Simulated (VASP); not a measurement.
# SiSeS in VASP: notebook, part 2 of 2

VASP 6.6.1. The steps go on from the part before.

## 5. Single point, PBE+D3(BJ)

This run uses another cell than the first one, of 78.33 Å³/atom, 0.778 times its volume.

INCAR

```
SYSTEM = SiSeS
PREC = Accurate
ENCUT = 520
EDIFF = 1E-7
ISMEAR = 0
SIGMA = 0.1
LREAL = .False.
LASPH = .True.
NELM = 100
ALGO = Normal
ISIF = 2
LWAVE = .False.
LCHARG = .True.
LDIPOL = .True.
IDIPOL = 3
DIPOL = 0.5 0.5 0.500
GGA = PE
IVDW = 12
LELF = .True.
LVHAR = .True.
LVACPOTAV = .True.
NBANDS = 15
```

KPOINTS

```
Automatic mesh
0
Gamma
  9 9 1
  0 0 0
```

POSCAR

```
SiSeS
1.0
    2.9118701600      0.0000000000      0.0000000000
   -1.4559350800      2.5217535311      0.0000000000
    0.0000000000      0.0000000000     32.0000000000
Si S Se
1 1 1
Direct
    0.0000000000      0.0000000000      0.5000000000
    0.3333333333      0.6666666667      0.5427144869
    0.3333333333      0.6666666667      0.4572855131
```

Potentials or basis: VASP PAW PBE potentials, release 64 (Si, S, Se).

Started as:

```console
$ cat potpaw_PBE.64/Si/POTCAR potpaw_PBE.64/S/POTCAR potpaw_PBE.64/Se/POTCAR > POTCAR
$ mpirun -np 1 vasp_std > vasp.out
```

OUTCAR:

```text
SYSTEM = SiSeS
   PREC = Accurate
   ENCUT = 520
   EDIFF = 1E-7
   ISMEAR = 0
   LREAL = .False.
   LASPH = .True.
   NELM = 100
   ISIF = 2
   GGA = PE
   IVDW = 12
 IVDW          = 12

 ion  position               nearest neighbor table
   1  0.000  0.000  0.500-   2 2.17   3 2.17   2 2.17   3 2.17   2 2.17   3 2.17
   2  0.333  0.667  0.543-   1 2.17   1 2.17   1 2.17   3 2.73
   3  0.333  0.667  0.457-   1 2.17   1 2.17   1 2.17   2 2.73

  LATTYP: Found a hexagonal cell.
 ALAT       =     2.9118701600
 C/A-ratio  =    10.9895009879

  Lattice vectors:

 A1 = (   2.9118701600,   0.0000000000,   0.0000000000)
 A2 = (  -1.4559350800,   2.5217535311,   0.0000000000)
 A3 = (   0.0000000000,   0.0000000000,  32.0000000000)

Analysis of symmetry for initial positions (statically):
=====================================================================
 Subroutine PRICEL returns:
 Original cell was already a primitive cell.

 Routine SETGRP: Setting up the symmetry group for a
 hexagonal supercell.

 Subroutine GETGRP returns: Found  6 space group operations
 (whereof  6 operations were pure point group operations)
 out of a pool of 24 trial point group operations.

The static configuration has the point symmetry C_3v.

Analysis of symmetry for dynamics (positions and initial velocities):
=====================================================================
 Subroutine PRICEL returns:
 Original cell was already a primitive cell.

 Routine SETGRP: Setting up the symmetry group for a
 hexagonal supercell.

 Subroutine GETGRP returns: Found  6 space group operations
 (whereof  6 operations were pure point group operations)
 out of a pool of 24 trial point group operations.

The dynamic configuration has the point symmetry C_3v.

 Subroutine INISYM returns: Found  6 space group operations
 (whereof  6 operations are pure point group operations),
 and found     1 'primitive' translations

----------------------------------------------------------------------------------------

                                     Primitive cell

  volume of cell :     234.9766

  direct lattice vectors                    reciprocal lattice vectors
     2.911870160  0.000000000  0.000000000     0.343421906  0.198274730  0.000000000
    -1.455935080  2.521753531  0.000000000     0.000000000  0.396549460  0.000000000
     0.000000000  0.000000000 32.000000000     0.000000000  0.000000000  0.031250000

  length of vectors
     2.911870160  2.911870160 32.000000000     0.396549460  0.396549460  0.031250000

  position of ions in fractional coordinates (direct lattice)
     0.000000000  0.000000000  0.500000000
     0.333333333  0.666666667  0.542714487
     0.333333333  0.666666667  0.457285513

  ion indices of the primitive-cell ions
   primitive index   ion index
                 1           1
                 2           2
                 3           3

----------------------------------------------------------------------------------------

 KPOINTS: Automatic mesh

Automatic generation of k-mesh.
 Grid dimensions read from file:
[... 39 lines left out ...]
   ions per type =               1   1   1
   NGX,Y,Z   is equivalent  to a cutoff of  13.70, 13.70, 12.47 a.u.
   NGXF,Y,Z  is equivalent  to a cutoff of  27.40, 27.40, 24.94 a.u.
 SYSTEM =  SiSeS
   PREC   = accura    normal or accurate (medium, high low for compatibility)
   ISTART =      0    job   : 0-new  1-cont  2-samecut
   ICHARG =      2    charge: 1-file 2-atom 10-const
   ISPIN  =      1    spin polarized calculation?
   LNONCOLLINEAR =      F non collinear calculations
   LSORBIT =      F    spin-orbit coupling
   LASPH  =      T    aspherical Exc in radial PAW
   ENCUT  =  520.0 eV  38.22 Ry    6.18 a.u.   5.41  5.41 59.50*2*pi/ulx,y,z
   NELM   =    100;   NELMIN=  2; NELMDL= -5     # of ELM steps
   EDIFF  = 0.1E-06   stopping-criterion for ELM
   LREAL  =      F    real-space projection
   EDIFFG = 0.1E-05   stopping-criterion for IOM
   NSW    =      0    number of steps for IOM
   IBRION =     -1    ionic relax: 0-MD 1-quasi-New 2-CG
   NFREE  =      0    steps in history (QN), initial steepest desc. (CG)
   ISIF   =      2    stress and relaxation
   ISYM   =      2    0-nonsym 1-usesym 2-fastsym
   POTIM  = 0.5000    time-step for ionic-motion
   TEBEG  =    0.0;   TEEND  =   0.0 temperature during run
   PSTRESS=    0.0 pullay stress
   NELECT =      16.0000    total number of electrons
   NUPDOWN=      -1.0000    fix difference up-down
   EMIN   =  10.00;   EMAX   =-10.00  energy-range for DOS
   EFERMI =   0.00;   METHOD = LEGACY
   ISMEAR =     0;   SIGMA  =   0.10  broadening in eV -4-tet -1-fermi 0-gaus
   EFERMI_NEDOS =   21; number of points for ismear=-14 and -15
   IALGO  =     38    algorithm
   IMIX   =      4    mixing-type and parameters
     AMIX     =   0.40;   BMIX     =  1.00
     AMIX_MAG =   1.60;   BMIX_MAG =  1.00
  volume/ion in A,a.u.               =      78.33       528.57
  Fermi-wavevector in a.u.,A,eV,Ry     =   0.668508  1.263297  6.080484  0.446903
  Thomas-Fermi vector in A             =   1.743441
   LORBIT       =      0    0 simple, 1 ext, 2 COOP (PROOUT), +10 PAW based schemes
   GGA     = PE    functional components
   LHFCALC =     F    Hartree Fock is set to
   AEXX    =    0.0000 exact exchange contribution
   IVDW    =    12    specifies the selected vdW correction
   LEPSILON=     F    determine dielectric tensor
   LRPA    =     F    only Hartree local field effects (RPA)
 non-spin polarized calculation
 Gauss-broadening in eV      SIGMA  =   0.10
  energy-cutoff  :      520.00
  volume of cell :      234.98
 maximum number of plane-waves:      6467
 NGX is ok and might be reduce to    24
   NGX = 11   NGY = 11   NGZ =119

 number of electron      16.0000001 magnetization

 dipolmoment           0.000000      0.000000      0.026085 electrons x Angstroem

 Free energy of the ion-electron system (eV)
  ---------------------------------------------------
  ext. energy  EPLUGINS =         0.00000000
  ---------------------------------------------------
  free energy    TOTEN  =        -9.98054075 eV

  energy without entropy =       -9.97406736  energy(sigma->0) =       -9.97730406

 E-fermi :  -2.1173     XC(G=0):  -2.3974

 val. band max:       -2.1962538349   @ k =   0.4444   0.1111   0.0000
 cond. band min:      -2.1115794057   @ k =   0.4444   0.0000   0.0000
 fundamental gap:      0.0846744291
 Fermi energy:        -2.1173407518

 k-point     1 :       0.0000    0.0000    0.0000
  band No.  band energies     occupation
      1     -21.8463      2.00000
      2     -18.4702      2.00000
      3     -11.0612      2.00000
      4      -6.1729      2.00000
      5      -3.2926      2.00000
      6      -3.2926      2.00000
      7      -0.9279      0.00000
      8      -0.9279      0.00000
      9       0.9987      0.00000
     10       2.2225      0.00000
     11       2.3957      0.00000
     12       2.3957      0.00000
     13       2.5052      0.00000
     14       2.5998      0.00000
[... 185 lines left out ...]
      2     -14.4389      2.00000
      3     -12.8040      2.00000
      4     -11.3687      2.00000
      5      -9.5612      2.00000
      6      -8.0497      2.00000
      7      -7.3483      2.00000
      8      -2.8716      2.00000
      9      -0.7197      0.00000
     10      -0.6841      0.00000
     11       4.2647      0.00000
     12       5.4534      0.00000
     13       7.2471      0.00000
     14       7.3295      0.00000
     15       8.5601      0.00000

------------------------ aborting loop because EDIFF is reached ----------------------------------------

 vacuum level on the upper side and lower side of the slab       (xc-potential included)         0.098        -0.316

 Edisp (eV)   -1.07826

 E8    (eV) :    -0.4546

  FORCE on cell =-STRESS in cart. coord.  units (eV):
  Direction    XX          YY          ZZ          XY          YZ          ZX
  --------------------------------------------------------------------------------------
  -------------------------------------------------------------------------------------
  Total      16.10445    16.10445    16.33284     0.00000     0.00000     0.00000
  in kB     109.80748   109.80748   111.36474     0.00000     0.00000     0.00000
  external pressure =      110.33 kB  Pullay stress =        0.00 kB

 VOLUME and BASIS-vectors are now :
 -----------------------------------------------------------------------------
  energy-cutoff  :      520.00
  volume of cell :      234.98
      direct lattice vectors                 reciprocal lattice vectors
     2.911870160  0.000000000  0.000000000     0.343421906  0.198274730  0.000000000
    -1.455935080  2.521753531  0.000000000     0.000000000  0.396549460  0.000000000
     0.000000000  0.000000000 32.000000000     0.000000000  0.000000000  0.031250000

 POSITION                                       TOTAL-FORCE (eV/Angst)
 -----------------------------------------------------------------------------------
      0.00000      0.00000     16.00000        -0.000000      0.000000      3.999283
     -0.00000      1.68117     17.36686         0.000000     -0.000000      3.979476
     -0.00000      1.68117     14.63314        -0.000000      0.000000     -7.978759
 -----------------------------------------------------------------------------------
    total drift:                                0.000000     -0.000000      0.000069

  FREE ENERGIE OF THE ION-ELECTRON SYSTEM (eV)
  ---------------------------------------------------
  free  energy   TOTEN  =       -11.0587988611 eV

  energy  without entropy=      -11.0523254704  energy(sigma->0) =      -11.05556217

 vacuum level on the upper side and lower side of the slab         2.960         2.318
```

It took 75 s on 1 thread of Intel Xeon Platinum 8488C (Sapphire Rapids), shared host; peak memory 0.39 GiB.

Results:

```
Free energy                     : -11.0588 eV
Largest force                   : 7.979 eV/Å
Band gap on the k mesh          : none (metal or under the smearing width)
Dispersion energy per atom      : -0.359 eV
Work function of the upper face : 5.08 eV
Work function of the lower face : 4.44 eV
```

Forces in eV/Å, atoms in the order of the input:
```
Si   0.000  0.000  3.999
S    0.000  0.000  3.979
Se   0.000  0.000 -7.979
```

Levels at points of the mesh, in eV from the Fermi level:
| k point | band 6 | band 7 | band 8 | band 9 | band 10 | band 11 |
| --- | --- | --- | --- | --- | --- | --- |
| (0.00, 0.00, 0.00) | -1.18 | 1.19 | 1.19 | 3.12 | 4.34 | 4.51 |

## 6. Single point, PBE+D3(BJ)

This run uses another cell than the first one, of 78.33 Å³/atom, 0.778 times its volume.

INCAR

```
ALGO = Normal
DIPOL = 0.5 0.5 0.500
EDIFF = 1E-6
ENCUT = 520
GGA = PE
IDIPOL = 3
ISIF = 2
ISMEAR = 0
IVDW = 12
LASPH = True
LCHARG = False
LDIPOL = True
LREAL = False
LWAVE = False
NBANDS = 15
NELM = 100
PREC = Accurate
SIGMA = 0.1
```

KPOINTS

```
k-points
0
Gamma
  9 9 1
```

POSCAR is that of step 5.

Potentials or basis: VASP PAW PBE potentials, release 64 (Si, S, Se).

Started as:

```console
$ cat potpaw_PBE.64/Si/POTCAR potpaw_PBE.64/S/POTCAR potpaw_PBE.64/Se/POTCAR > POTCAR
$ mpirun -np 1 vasp_std > vasp.out
```

It took 99 s on 1 thread of Intel Xeon Platinum 8488C (Sapphire Rapids), shared host; peak memory 0.37 GiB.

Results (log left out):

```yaml
Free_energy: -11.0588 eV
Largest_force: 7.979 eV/Å
Band_gap_on_the_k_mesh: none (metal or under the smearing width)
Dispersion_energy_per_atom: -0.359 eV
```

Forces on the atoms (eV/Å):
```
Si   0.000  0.000  3.999
S    0.000  0.000  3.979
Se   0.000  0.000 -7.979
```

Levels at points of the mesh, in eV from the Fermi level:
```csv
k point,band 4,band 5,band 6,band 7,band 8,band 9,band 10,band 11,band 12,band 13
"(0.00, 0.00, 0.00)",-4.06,-1.18,-1.18,1.19,1.19,3.12,4.34,4.51,4.51,4.61
```

## 7. The runs side by side

| cell | k mesh | gap on the mesh (eV) | largest force (eV/Å) |
| --- | --- | --- | --- |
| P3m1, 100.66 Å³/atom | 15 × 15 × 1 | none | 0.04 |
| P3m1, 100.19 Å³/atom | 15 × 15 × 1 | none | 0.05 |
| P3m1, 100.19 Å³/atom | 9 × 9 × 1 | none | 0.04 |
| P3m1, 78.33 Å³/atom | 9 × 9 × 1 | none | 7.98 |

Alike in all rows: task single point; level PBE+D3(BJ); potentials or basis VASP PAW PBE potentials, release 64 (Si, S, Se); no spin polarisation; cutoff (eV) 520; smearing gaussian 0.1 eV.

Every run on the cell as given and a fine mesh finds a metal.

Total energies depend on the potentials used, so only differences within one code and one set of settings carry meaning.
